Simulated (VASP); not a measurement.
Output of a VASP run:

**OSZICAR**
```
...
DAV:   6    -0.327961963632E+02    0.23826E+01   -0.48156E+00  1008   0.596E+00    0.409E+00
DAV:   7    -0.324637751743E+02    0.33242E+00   -0.11389E+00  1152   0.287E+00    0.296E+00
DAV:   8    -0.323193185848E+02    0.14446E+00   -0.11833E-01  1016   0.172E+00    0.572E-01
DAV:   9    -0.322715746612E+02    0.47744E-01   -0.15057E-01  1056   0.111E+00    0.352E-01
DAV:  10    -0.322595456925E+02    0.12029E-01   -0.17120E-02  1008   0.530E-01    0.217E-01
DAV:  11    -0.322529311109E+02    0.66146E-02   -0.14211E-02  1024   0.368E-01    0.845E-02
DAV:  12    -0.322539412120E+02   -0.10101E-02   -0.19987E-03  1064   0.154E-01    0.647E-02
DAV:  13    -0.322557205330E+02   -0.17793E-02   -0.13232E-03  1000   0.115E-01    0.390E-02
DAV:  14    -0.322566121263E+02   -0.89159E-03   -0.56948E-04   952   0.682E-02    0.219E-02
DAV:  15    -0.322577722740E+02   -0.11601E-02   -0.11950E-04   944   0.455E-02    0.113E-02
DAV:  16    -0.322586702018E+02   -0.89793E-03   -0.12862E-04   816   0.385E-02    0.670E-03
DAV:  17    -0.322587970943E+02   -0.12689E-03   -0.22062E-05   816   0.141E-02    0.706E-03
DAV:  18    -0.322589371263E+02   -0.14003E-03   -0.97974E-06   632   0.907E-03    0.251E-03
DAV:  19    -0.322590430158E+02   -0.10589E-03   -0.11425E-05   728   0.807E-03    0.289E-03
DAV:  20    -0.322591116417E+02   -0.68626E-04   -0.43045E-06   648   0.533E-03    0.219E-03
DAV:  21    -0.322591453069E+02   -0.33665E-04   -0.22523E-06   632   0.346E-03    0.156E-03
DAV:  22    -0.322591751944E+02   -0.29888E-04   -0.21109E-06   624   0.338E-03    0.101E-03
DAV:  23    -0.322591824793E+02   -0.72849E-05   -0.72189E-07   640   0.186E-03
   1 F= -.32259182E+02 E0= -.32259182E+02  d E =-.322592E+02
       N       E                     dE             d eps       ncg     rms          rms(c)
DAV:   1    -0.322596759802E+02   -0.50079E-03   -0.69515E-02   976   0.891E-01    0.900E-02
DAV:   2    -0.322598983710E+02   -0.22239E-03   -0.24360E-03   992   0.182E-01    0.373E-02
DAV:   3    -0.322598892655E+02    0.91056E-05   -0.31265E-05   808   0.245E-02    0.247E-02
DAV:   4    -0.322598832711E+02    0.59944E-05   -0.49355E-05   744   0.262E-02
   2 F= -.32259883E+02 E0= -.32259883E+02  d E =-.700792E-03
       N       E                     dE             d eps       ncg     rms          rms(c)
DAV:   1    -0.322598557296E+02    0.33536E-04   -0.62686E-01   960   0.268E+00    0.266E-01
DAV:   2    -0.322618529493E+02   -0.19972E-02   -0.21878E-02   936   0.545E-01    0.115E-01
DAV:   3    -0.322617643351E+02    0.88614E-04   -0.28613E-04  1016   0.736E-02    0.766E-02
DAV:   4    -0.322616981006E+02    0.66235E-04   -0.40547E-04   984   0.743E-02    0.429E-02
DAV:   5    -0.322617058904E+02   -0.77898E-05   -0.67371E-05  1008   0.297E-02
   3 F= -.32261706E+02 E0= -.32261706E+02  d E =-.252341E-02
       N       E                     dE             d eps       ncg     rms          rms(c)
DAV:   1    -0.322567062699E+02    0.49918E-02   -0.24911E+00   904   0.533E+00    0.536E-01
DAV:   2    -0.322647412680E+02   -0.80350E-02   -0.88355E-02   944   0.109E+00    0.228E-01
DAV:   3    -0.322643906175E+02    0.35065E-03   -0.11486E-03  1008   0.148E-01    0.153E-01
DAV:   4    -0.322641188770E+02    0.27174E-03   -0.14281E-03   968   0.139E-01    0.863E-02
DAV:   5    -0.322641454600E+02   -0.26583E-04   -0.24047E-04  1000   0.559E-02    0.373E-02
DAV:   6    -0.322641491820E+02   -0.37220E-05   -0.70030E-05   784   0.311E-02
   4 F= -.32264149E+02 E0= -.32264149E+02  d E =-.496670E-02
```

### OUTCAR
```
------------------------ aborting loop because EDIFF is reached ----------------------------------------
  FORCE on cell =-STRESS in cart. coord.  units (eV):
  Direction    XX          YY          ZZ          XY          YZ          ZX
  --------------------------------------------------------------------------------------
  Total        0.3938770     -2.6014808     -0.3697243      0.0000000      0.0000000      0.0000000
  in kB        0.8338710     -5.5075557     -0.7827376      0.0000000      0.0000000      0.0000000
  external PRESSURE =      -1.8188074 kB  Pullay stress =       0.0000000 kB
  volume of cell :      756.78
      direct lattice vectors                 reciprocal lattice vectors
     4.209062341  0.000000000  0.000000000     0.237582606  0.000000000  0.000000000
     0.000000000  5.952513172  0.000000000     0.000000000  0.167996268  0.000000000
     0.000000000  0.000000000 30.205539025     0.000000000  0.000000000  0.033106511
 POSITION                                       TOTAL-FORCE (eV/Angst)
 -----------------------------------------------------------------------------------
      4.20906      2.97626      9.16851         0.000000      0.000000      0.017959
      4.20906      0.00000     12.10816         0.000000     -0.000000     -0.013806
      4.20906      2.97626     15.10277         0.000000      0.000000      0.000000
      4.20906      0.00000     18.09738         0.000000      0.000000      0.013806
      0.00000      2.97626     21.03703        -0.000000      0.000000     -0.017959
      2.10453      5.95251      9.16975         0.000000      0.000000      0.023919
      2.10453      2.97626     12.10051         0.000000      0.000000     -0.016000
      2.10453      0.00000     15.10277         0.000000      0.000000      0.000000
      2.10453      2.97626     18.10503         0.000000     -0.000000      0.016000
      2.10453      0.00000     21.03579         0.000000      0.000000     -0.023919
 -----------------------------------------------------------------------------------
    total drift:                                0.000000      0.000000     -0.000000
  FREE ENERGIE OF THE ION-ELECTRON SYSTEM (eV)
  ---------------------------------------------------
  free  energy   TOTEN  =       -32.2641491820 eV

  energy  without entropy=      -32.2641491820  energy(sigma->0) =      -32.26414918

 reached required accuracy - stopping structural energy minimisation
```
(Selected blocks of OUTCAR.)

POSCAR:
```
CsCl(110) slab
1
    4.2090623405     0.0000000000     0.0000000000
    0.0000000000     5.9525131725     0.0000000000
    0.0000000000     0.0000000000    30.2055390253
Cs Cl
5 5
Direct
  0.0000000000   0.5000000000   0.3029330000
  0.0000000000   0.0000000000   0.4014670000
  0.0000000000   0.5000000000   0.5000000000
  0.0000000000   0.0000000000   0.5985330000
  0.0000000000   0.5000000000   0.6970670000
  0.5000000000   0.0000000000   0.3029330000
  0.5000000000   0.5000000000   0.4014670000
  0.5000000000   0.0000000000   0.5000000000
  0.5000000000   0.5000000000   0.5985330000
  0.5000000000   0.0000000000   0.6970670000
```

Q: Write an INCAR and KPOINTS that could have produced this output.

A: One answer among several that fit: the input of the run itself, PBE GGA, plane waves, VASP's PBE PAW potentials (set 64).

KPOINTS:
```
Regular mesh
0
Gamma
 5 4 1
0 0 0
```

**INCAR**
```
! general
SYSTEM  = CsCl(110) slab
PREC    = Normal
ENCUT   = 400
LREAL   = .False.
LASPH   = .True.

! electronic loop
EDIFF   = 1E-5   ! SCF stop (eV)
NELM    = 100
NELMIN  = 4
ALGO    = Normal
LMAXMIX = 4   ! l cut-off of mixed one-centre charges

! smearing
ISMEAR  = 0   ! Gaussian
SIGMA   = 0.05   ! width (eV)

! functional
GGA     = PE   ! PBE

! ions
IBRION  = 2   ! conjugate gradients
NSW     = 50
ISIF    = 2
EDIFFG  = -0.03

! output
LWAVE   = .True.
LCHARG  = .False.

! other
LDIPOL  = .True.
IDIPOL  = 3
DIPOL   = 0.5 0.5 0.5
```

POTCAR, in this order: Cs_sv Cl (PBE.64 set). Program: vasp_std.

The cell is a thin slab with vacuum, built from CsCl (CsCl type): (110) face.
